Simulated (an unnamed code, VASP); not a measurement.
# ZrTeSe: VASP beside the unnamed code, part 3 of 3

Aim: how closely do two programs agree when they are given the same cell, functional and k mesh? The cell is taken from a series of runs on this material, whose earlier steps may have relaxed, scaled, displaced or heated it; both programs get it as it stands.

VASP 6.6.1 and the unnamed code.

So far: Set-up; the unnamed code: zone-centre phonons, PBE, pair 1; VASP: zone-centre phonons, PBE, pair 1; Comparison.

## (5) VASP: zone-centre phonons, PBE, pair 2

Level of this step: PBE; plane waves and PAW (Zr_sv, Se, Te) (VASP).

Second derivatives magnify differences that forces hide, and they need a tight electronic threshold.

Contents of INCAR:

```
SYSTEM = ZrTeSe
PREC = Accurate
ENCUT = 500
EDIFF = 1E-08
NELM = 120
ISMEAR = 1
SIGMA = 0.2
LREAL = .FALSE.
ALGO = Normal
GGA = PE
NBANDS = 18
LASPH = .TRUE.
LORBIT = 11
LWAVE = .FALSE.
LCHARG = .FALSE.
ISIF = 2
IBRION = 8
GGA_COMPAT = .FALSE.
NELMDL = -8
KPAR = 2
```

Contents of POSCAR:

```
ZrTeSe
1.0
    3.8889826561      0.0000000000      0.0000000000
   -1.9444913281      3.4689965082      0.0000000000
    0.0000000000      0.0000000000     30.0000000000
Zr Se Te
1 1 1
Direct
    0.0005388974      0.0010777948      0.3368118093
    0.3306643924      0.6613287849      0.3850977963
    0.6687967102      0.3375934203      0.2747570611
```

Contents of KPOINTS:

```
Automatic mesh
0
Gamma
12 12 1
0 0 0
```

Potentials, in the order of the species: Zr_sv, Se and Te (PBE family, release 64).

On the command line:

```bash
mpirun -np 2 vasp_std
```

Numbers of over 12 decimals in the logs are rounded to 6 here.

What it wrote:

```text
[... set-up lines as in an earlier step ...]
 entering main loop
       N       E                     dE             d eps       ncg     rms          rms(c)
DAV:   1     0.160502126514E+03    0.16050E+03   -0.93246E+03  1988   0.912E+02
DAV:   2    -0.503505652848E+00   -0.16101E+03   -0.15768E+03  2132   0.200E+02
DAV:   3    -0.190027371790E+02   -0.18499E+02   -0.18451E+02  2826   0.634E+01
DAV:   4    -0.199780343174E+02   -0.97530E+00   -0.97316E+00  2328   0.117E+01
[...]
DAV:  29    -0.185102166504E+02   -0.20258E-07    0.10670E-09  1342   0.292E-05    0.115E-05
DAV:  30    -0.185102166655E+02   -0.15100E-07    0.10640E-09  1280   0.235E-05    0.382E-06
DAV:  31    -0.185102166695E+02   -0.39604E-08    0.11066E-09  1174   0.121E-05
   1 F= -.18510217E+02 E0= -.18510826E+02  d E =0.182705E-02
 Linear response reoptimize wavefunctions to high precision
DAV:   1    -0.185102166707E+02   -0.12406E-08    0.11165E-09  1430   0.578E-06
DAV:   2    -0.185102166707E+02   -0.18190E-11    0.11076E-09  1034   0.216E-06
[...]
RMM:  11    -0.442322849522E-01   -0.64095E-07   -0.30844E-07  4104   0.486E-04    0.522E-05
RMM:  12    -0.442323356306E-01   -0.50678E-07   -0.29638E-08  4108   0.279E-04    0.145E-05
RMM:  13    -0.442323349788E-01    0.65181E-09   -0.86872E-08  4140   0.166E-04    0.121E-05
 first order change of Fermi-energy  -0.47193E-01
 force on displaced ion       3 direction 2 :   0.000  -2.367   0.222
 Linear response progress:
  Degree of freedom:   9/  9
       N       E                     dE             d eps       ncg     rms          rms(c)
RMM:   1    -0.808798249012E-01   -0.80880E-01    0.14240E-03  3955   0.841E-01
RMM:   2    -0.766603083187E-01    0.42195E-02   -0.62944E-03  3251   0.303E-01    0.126E-01
RMM:   3    -0.766221384769E-01    0.38170E-04   -0.51418E-04  3192   0.105E-01    0.861E-02
RMM:   4    -0.766658145382E-01   -0.43676E-04   -0.16612E-04  3464   0.487E-02    0.562E-02
[...]
RMM:  16    -0.767214966786E-01   -0.42979E-07   -0.35080E-07  3843   0.886E-05    0.120E-05
RMM:  17    -0.767215189918E-01   -0.22313E-07   -0.20088E-07  3996   0.478E-05    0.499E-06
RMM:  18    -0.767215186577E-01    0.33411E-09   -0.15510E-08  3663   0.322E-05    0.602E-06
 first order change of Fermi-energy  -0.41359E+00
 force on displaced ion       3 direction 3 :  -0.000   0.211  -7.513
 Linear response finished
```

From OUTCAR (step 5):

```text
  Total       -0.2145161     -1.1748169      0.0340588      0.0000000     -0.0010318      0.0000000
  in kB       -0.8491988     -4.6507140      0.1348275      0.0000000     -0.0040845      0.0000000
  external PRESSURE =      -1.7883618 kB  Pullay stress =       0.0000000 kB

 POSITION                                       TOTAL-FORCE (eV/Angst)
 -----------------------------------------------------------------------------------
     -0.00000      0.00374     10.10435        -0.000000      0.000966     -0.001391
     -0.00000      2.29415     11.55293         0.000000     -0.000766      0.014144
      1.94449      1.17111      8.24271         0.000000     -0.000200     -0.012753
 -----------------------------------------------------------------------------------
    total drift:                               -0.000001     -0.000185     -0.000008

[... 1 part as in an earlier step ...]

[... 1 further part left out ...]
```

## (6) the unnamed code: zone-centre phonons, PBE, pair 2

The same cell, functional, mesh and smearing now go to the unnamed code, which takes its cutoff from its data sets.

The cell is taken from a series of runs on this material, whose earlier steps may have relaxed, scaled, displaced or heated it; both programs get it as it stands.

Contents of input.yaml:

```yaml
crystal:
  lattice:
    - [3.8889826561, 0.0, 0.0]
    - [-1.9444913281, 3.4689965082, 0.0]
    - [0.0, 0.0, 30.0]
  atoms:
    - { symbol: Zr, position: [0.0005388974, 0.0010777948, 0.3368118093] }
    - { symbol: Se, position: [0.3306643925, 0.6613287849, 0.3850977963] }
    - { symbol: Te, position: [0.6687967101, 0.3375934203, 0.2747570611] }
  periodic: [true, true, false]
kpoints:
  mp_grid: { grid: [12, 12, 1] }
hamiltonian:
  xc: pbe
  pseudopotentials: { kind: paw, paw: { folder: soft_1 } }
scf:
  occupations: { method: methfessel_paxton, width: 0.2 }
output:
  eigenvalues: true
phonons:
  method: dfpt
```

On the command line:

```bash
dft run input.yaml --threads 4 --pin off --max-ram 16384MiB --backend cpu --events-out ev --progress --plain --runs-dir out
```

What it wrote:

```text
[...]
Crystal: 3 atoms, lattice volume = 404.726 Å³
Basis set: ecut = 420 eV, 7997 PW (Γ), exchange–correlation on 54×54×432 points (8 copies of the dense FFT grid, shifted against one another)
Bands: 27, of which v1, the nominal top of the filled ones, is band 22 counted from 1 (21 counted from 0)
Symmetry: 2 space group operations
k-points: 43 of 144 (time reversal used)
[...]
k-point 2: bands = [... 18 lower, -7.6807, -6.6518, -6.0531, -5.4736, -4.4117, -3.5178, -3.2623, -2.0512, ... 1 higher]
  k-point 42: bands = [... 18 lower, -8.0594, -7.5208, -7.2659, -6.6670, -3.9579, -3.4248, -2.8146, -1.9495, ... 1 higher]
[...]
ASR residual: 8.844e-5 → 0.000e0 eV/Å²; symmetrization residual: 7.687e-5 eV/Å²
  ASR residual per site (eV/Å²): 8.84e-5 3.30e-5 8.20e-5
  Γ frequencies (cm⁻¹): 0.00 0.00 0.00 89.43 90.14 137.52 138.40 151.42 228.54
[...]
[key lines of the parts left out:]
SCF converged after 12 iterations
Free energy (F): -16636.350581 eV
Fermi energy:    -4.901218 eV
```

Run time: 2.5 min. Hardware: 4 threads of Arm Neoverse V2, shared host; peak memory 2 GiB.

## (7) Comparison

What differs besides the data sets and the points named for the pairs above, as far as they apply: the data sets hold 44 valence electrons in the unnamed code (on its PAW soft_1 files) and 24 in VASP. Total energies have different zeros and are not compared.

The two programs side by side:

```
             quantity  unnamed  VASP  difference
optical mode 1 (cm⁻¹)    89.4   90.2     -0.81 %
optical mode 2 (cm⁻¹)    90.1   90.9     -0.88 %
optical mode 3 (cm⁻¹)   137.5  138.6     -0.75 %
optical mode 4 (cm⁻¹)   138.4  139.5     -0.79 %
optical mode 5 (cm⁻¹)   151.4  151.6     -0.15 %
optical mode 6 (cm⁻¹)   228.5  228.5     +0.00 %
```

Modes are paired by rising frequency, not by their patterns, so a pair may set unlike modes beside each other; they are those without the splitting of longitudinal modes. Where the cell holds vacuum, a pressure given here is an average over it and none of the material.

## (8) Summary of results

```yaml
r_m_s_difference_of_the_optical_zone_centre_modes_each_program_s_sorted_by_frequency_zone_centre_phonons_pbe_pair_1: 0.32 cm⁻¹
r_m_s_difference_of_the_optical_zone_centre_modes_each_program_s_sorted_by_frequency_zone_centre_phonons_pbe_pair_2: 0.77 cm⁻¹
difference_in_optical_mode_2_zone_centre_phonons_pbe_pair_2: -0.9 %
```

**Reading.** The r.m.s. difference of the optical zone-centre modes, each program's sorted by frequency is 0.32 cm⁻¹ (zone-centre phonons, PBE, pair 1). The data sets hold unlike numbers of valence electrons (44 in the unnamed code and 24 in VASP), so part of the differences may come from the potentials. Among the rows given in per cent, the largest difference of the zone-centre phonons, PBE, pair 2 pair is in optical mode 2, -0.9 %. Such differences can come from data sets, numerical settings and the points named under the comparisons, not from the functional's error against experiment.

[Lines on the potential files, build, host, timing and source positions are cut from VASP's logs without a mark.]

[Logs are printed without paths, hosts, clocks, repeated set-up lines and the standing remarks that a program may print on its own settings, such as how far it seeks lower states.]

[Hosts, paths, dates, database ids (printed as entryN), source tags and the programs' standing remarks are cut or masked in the printed files.]

[VASP runs that did not converge can be left out without a line of their own.]
